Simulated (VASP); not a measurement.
Level of theory: PBE GGA with D3 dispersion (Becke-Johnson damping), VASP's PBE PAW potentials (set 64) (plane waves; VASP).

VASP input:

**POSCAR**
```
Al slab of MoSe2/Al
1.0
  5.6984470000   0.0000000000   0.0000000000
 -2.8492240000   4.9350000000   0.0000000000
  0.0000000000   0.0000000000  22.0148060000
Al
16
Cart
  0.0000000000   0.0000000000   7.5000041081
  1.4246088174   0.8225016450   9.8382626978
  0.0000026826   1.6449983550  12.1765433022
  0.0000000000   0.0000000000  14.5148018919
 -1.4246120000   2.4675000000   7.5000041081
 -0.0000031826   3.2900016450   9.8382626978
 -1.4246093174   4.1124983550  12.1765433022
 -1.4246120000   2.4675000000  14.5148018919
  2.8492235000   0.0000000000   7.5000041081
  4.2738323174   0.8225016450   9.8382626978
  2.8492261826   1.6449983550  12.1765433022
  2.8492235000   0.0000000000  14.5148018919
  1.4246115000   2.4675000000   7.5000041081
  2.8492203174   3.2900016450   9.8382626978
  1.4246141826   4.1124983550  12.1765433022
  1.4246115000   2.4675000000  14.5148018919
```

INCAR:
```
! general
SYSTEM   =  Al slab of MoSe2/Al
PREC     =  Normal
ENCUT    =  350   ! plane-wave cut-off (eV)
LREAL    =  Auto
LASPH    =  .TRUE.
SYMPREC  =  1E-4

! electronic loop
EDIFF    =  1E-5   ! SCF stop (eV)
NELM     =  100   ! most electronic steps
NELMIN   =  4
ALGO     =  Normal   ! blocked Davidson

! smearing
ISMEAR   =  1   ! Methfessel-Paxton
SIGMA    =  0.1

! functional
GGA      =  PE   ! PBE
IVDW     =  12   ! D3, Becke-Johnson

! ions
IBRION   =  2   ! conjugate gradients
NSW      =  70   ! most ionic steps
ISIF     =  2   ! forces and stress, cell fixed
EDIFFG   =  -0.03   ! ionic stop

! output
LWAVE    =  .TRUE.
LCHARG   =  .FALSE.

! other
LDIPOL   =  .TRUE.
IDIPOL   =  3
DIPOL    =  0.5 0.5 0.5
```

**KPOINTS**
```
Automatic mesh
0
Gamma
5 5 1
0 0 0
```

POTCAR, in this order: Al (PBE.64 set). Program: vasp_std.

Output of the run:

**OSZICAR**
```
       N       E                     dE             d eps       ncg     rms          rms(c)
DAV:   1     0.133352921798E+03    0.13335E+03   -0.12575E+04   330   0.785E+02
DAV:   2    -0.499317600724E+02   -0.18328E+03   -0.17412E+03   443   0.153E+02
DAV:   3    -0.589885824575E+02   -0.90568E+01   -0.87238E+01   451   0.346E+01
DAV:   4    -0.593342269363E+02   -0.34564E+00   -0.34486E+00   548   0.777E+00
DAV:   5    -0.593415073804E+02   -0.72804E-02   -0.72784E-02   540   0.115E+00    0.579E+00
DAV:   6    -0.574498031622E+02    0.18917E+01   -0.80115E+00   367   0.778E+00    0.330E+00
DAV:   7    -0.572074468188E+02    0.24236E+00   -0.70471E-01   419   0.363E+00    0.178E+00
DAV:   8    -0.570704457887E+02    0.13700E+00   -0.36966E-01   369   0.180E+00    0.489E-01
DAV:   9    -0.570635490309E+02    0.68968E-02   -0.21730E-02   492   0.578E-01    0.294E-01
DAV:  10    -0.570600302455E+02    0.35188E-02   -0.61684E-03   426   0.266E-01    0.939E-02
DAV:  11    -0.570595021030E+02    0.52814E-03   -0.64166E-03   387   0.199E-01    0.662E-02
DAV:  12    -0.570603929745E+02   -0.89087E-03   -0.18090E-03   402   0.165E-01    0.475E-02
DAV:  13    -0.570607227227E+02   -0.32975E-03   -0.15033E-03   386   0.121E-01    0.220E-02
DAV:  14    -0.570609268247E+02   -0.20410E-03   -0.11722E-04   443   0.472E-02    0.198E-02
DAV:  15    -0.570611812738E+02   -0.25445E-03   -0.40772E-05   321   0.225E-02    0.960E-03
DAV:  16    -0.570612763221E+02   -0.95048E-04   -0.16709E-04   333   0.241E-02    0.443E-03
DAV:  17    -0.570616296765E+02   -0.35335E-03   -0.29922E-05   281   0.127E-02    0.251E-03
DAV:  18    -0.570618506950E+02   -0.22102E-03   -0.40327E-05   284   0.997E-03    0.295E-03
DAV:  19    -0.570619035759E+02   -0.52881E-04   -0.66222E-06   257   0.497E-03    0.146E-03
DAV:  20    -0.570619121567E+02   -0.85808E-05   -0.79451E-07   199   0.288E-03
   1 F= -.61144613E+02 E0= -.61142179E+02  d E =-.611446E+02
       N       E                     dE             d eps       ncg     rms          rms(c)
DAV:   1    -0.570701534891E+02   -0.82499E-02   -0.10181E-01   363   0.129E+00    0.903E-02
DAV:   2    -0.570701646030E+02   -0.11114E-04   -0.61790E-03   388   0.358E-01    0.554E-02
DAV:   3    -0.570701119551E+02    0.52648E-04   -0.53630E-04   457   0.105E-01    0.296E-02
DAV:   4    -0.570701020494E+02    0.99057E-05   -0.87548E-05   421   0.371E-02
   2 F= -.61152664E+02 E0= -.61150159E+02  d E =-.805036E-02
       N       E                     dE             d eps       ncg     rms          rms(c)
DAV:   1    -0.570724290694E+02   -0.23171E-02   -0.72343E-02   363   0.109E+00    0.723E-02
DAV:   2    -0.570724080384E+02    0.21031E-04   -0.43080E-03   397   0.298E-01    0.491E-02
DAV:   3    -0.570723708870E+02    0.37151E-04   -0.38230E-04   457   0.865E-02    0.295E-02
DAV:   4    -0.570723629741E+02    0.79128E-05   -0.62411E-05   394   0.313E-02
   3 F= -.61154788E+02 E0= -.61152350E+02  d E =-.101749E-01
```

OUTCAR:
```
------------------------ aborting loop because EDIFF is reached ----------------------------------------
 Edisp (eV)   -4.08243
  FORCE on cell =-STRESS in cart. coord.  units (eV):
  Direction    XX          YY          ZZ          XY          YZ          ZX
  --------------------------------------------------------------------------------------
  Total      -9.70853    -9.70853    -0.27266     0.00000     0.00000     0.00000
  in kB     -25.12498   -25.12498    -0.70564     0.00000     0.00000     0.00000
  external pressure =      -16.99 kB  Pullay stress =        0.00 kB
  volume of cell :      619.10
      direct lattice vectors                 reciprocal lattice vectors
     5.698447000  0.000000000  0.000000000     0.175486409  0.101317140  0.000000000
    -2.849224000  4.935000000  0.000000000     0.000000000  0.202634245  0.000000000
     0.000000000  0.000000000 22.014806000     0.000000000  0.000000000  0.045423975
 POSITION                                       TOTAL-FORCE (eV/Angst)
 -----------------------------------------------------------------------------------
      0.00000      0.00000      7.49362         0.000000      0.000000      0.004332
      1.42461      0.82250      9.85190        -0.000000     -0.000000      0.002543
      0.00000      1.64500     12.16290         0.000000     -0.000000     -0.002543
      0.00000      0.00000     14.52119         0.000000      0.000000     -0.004332
     -1.42461      2.46750      7.49362        -0.000000      0.000000      0.004332
     -0.00000      3.29000      9.85190        -0.000000     -0.000000      0.002543
     -1.42461      4.11250     12.16290         0.000000     -0.000000     -0.002543
     -1.42461      2.46750     14.52119         0.000000      0.000000     -0.004332
      2.84922      0.00000      7.49362         0.000000      0.000000      0.004332
      4.27383      0.82250      9.85190        -0.000000      0.000000      0.002543
      2.84923      1.64500     12.16290         0.000000     -0.000000     -0.002543
      2.84922      0.00000     14.52119         0.000000      0.000000     -0.004332
      1.42461      2.46750      7.49362         0.000000      0.000000      0.004332
      2.84922      3.29000      9.85190        -0.000000      0.000000      0.002543
      1.42461      4.11250     12.16290         0.000000     -0.000000     -0.002543
      1.42461      2.46750     14.52119         0.000000      0.000000     -0.004332
 -----------------------------------------------------------------------------------
    total drift:                                0.000000     -0.000000      0.000000
  FREE ENERGIE OF THE ION-ELECTRON SYSTEM (eV)
  ---------------------------------------------------
  free  energy   TOTEN  =       -61.1547881179 eV

  energy  without entropy=      -61.1474742897  energy(sigma->0) =      -61.15235018

 reached required accuracy - stopping structural energy minimisation
```
(Selected blocks of OUTCAR.)

**CONTCAR**
```
Al slab of MoSe2/Al
   1.00000000000000
     5.6984469999999998    0.0000000000000000    0.0000000000000000
    -2.8492240000000000    4.9349999999999996    0.0000000000000000
     0.0000000000000000    0.0000000000000000   22.0148060000000001
  Al
    16
Direct
     0.0000000000000000    0.0000000000000000    0.3403898722853510
     0.3333330000000032    0.1666669999999968    0.4475125393311946
     0.1666669999999968    0.3333330000000032    0.5524874606688054
     0.0000000000000000    0.0000000000000000    0.6596101277146490
     0.0000000000000000    0.5000000000000000    0.3403898722853510
     0.3333330000000032    0.6666669999999968    0.4475125393311946
     0.1666669999999968    0.8333330000000032    0.5524874606688054
     0.0000000000000000    0.5000000000000000    0.6596101277146490
     0.5000000000000000    0.0000000000000000    0.3403898722853510
     0.8333330000000032    0.1666669999999968    0.4475125393311946
     0.6666669999999968    0.3333330000000032    0.5524874606688054
     0.5000000000000000    0.0000000000000000    0.6596101277146490
     0.5000000000000000    0.5000000000000000    0.3403898722853510
     0.8333330000000032    0.6666669999999968    0.4475125393311946
     0.6666669999999968    0.8333330000000032    0.5524874606688054
     0.5000000000000000    0.5000000000000000    0.6596101277146490
```

**OUTCAR**
```
 val. band max:        1.2151568301   @ k =   0.2000   0.2000   0.0000

 cond. band min:       1.2386946254   @ k =   0.2000   0.2000   0.0000


 Fermi energy:         1.2333886073

 k-point     1 :       0.0000    0.0000    0.0000
  band No.  band energies     occupation
      1      -9.7110      2.00000
      2      -8.6220      2.00000
      3      -7.0450      2.00000
      4      -4.8091      2.00000
      5      -3.8035      2.00000
      6      -3.8035      2.00000
      7      -3.8035      2.00000
      8      -3.7511      2.00000
      9      -3.7511      2.00000
     10      -3.7511      2.00000
     11      -2.7653      2.00000
     12      -2.7653      2.00000
     13      -2.7653      2.00000
     14      -2.7242      2.00000
     15      -2.7242      2.00000
     16      -2.7242      2.00000
     17      -2.3242      2.00000
     18      -1.4345      2.00000
     19      -1.4345      2.00000
     20      -1.4345      2.00000
     21      -0.8350      2.00000
     22      -0.8350      2.00000
     23      -0.8350      2.00000
     24       0.5645      2.00000
     25       1.0366      2.01770
     26       1.0366      2.01770
     27       1.0366      2.01771
     28       1.1943      1.60857
     29       1.1943      1.60852
     30       1.1943      1.60851
     31       3.1870     -0.00000
     32       3.2248     -0.00000
     33       3.2248     -0.00000

 k-point     2 :       0.2000    0.0000    0.0000
  band No.  band energies     occupation
      1      -9.4685      2.00000
      2      -8.3808      2.00000
      3      -6.8056      2.00000
      4      -5.8812      2.00000
      5      -4.8151      2.00000
      6      -4.7069      2.00000
      7      -4.7069      2.00000
      8      -4.5702      2.00000
      9      -3.6525      2.00000
     10      -3.6525      2.00000
     11      -3.2815      2.00000
     12      -2.4090      2.00000
     13      -2.4090      2.00000
     14      -2.1695      2.00000
     15      -2.1695      2.00000
...
```

The cell is a thin slab with vacuum, built from Al (fcc) for a contact with MoSe2. Its in-plane lattice is strained to match MoSe2 and held fixed, so only the atoms relax, and the in-plane stress isn't that of a slab at aluminium's own lattice constant.
